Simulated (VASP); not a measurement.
Computed with PBEsol GGA, VASP's PBE PAW potentials (set 64) (plane waves; VASP).

Gaps are without spin-orbit coupling.

### Question
Order these relaxed crystals by band gap, smallest first: HgO, P3_121 (152); TeO2, P4_12_12 (92); ZnCdSe2, R3m (160); MoSe2, R3m (160).

### Answer
ZnCdSe2, R3m (160) (0.62 eV), MoSe2, R3m (160) (0.88 eV), HgO, P3_121 (152) (1.20 eV), TeO2, P4_12_12 (92) (2.83 eV)
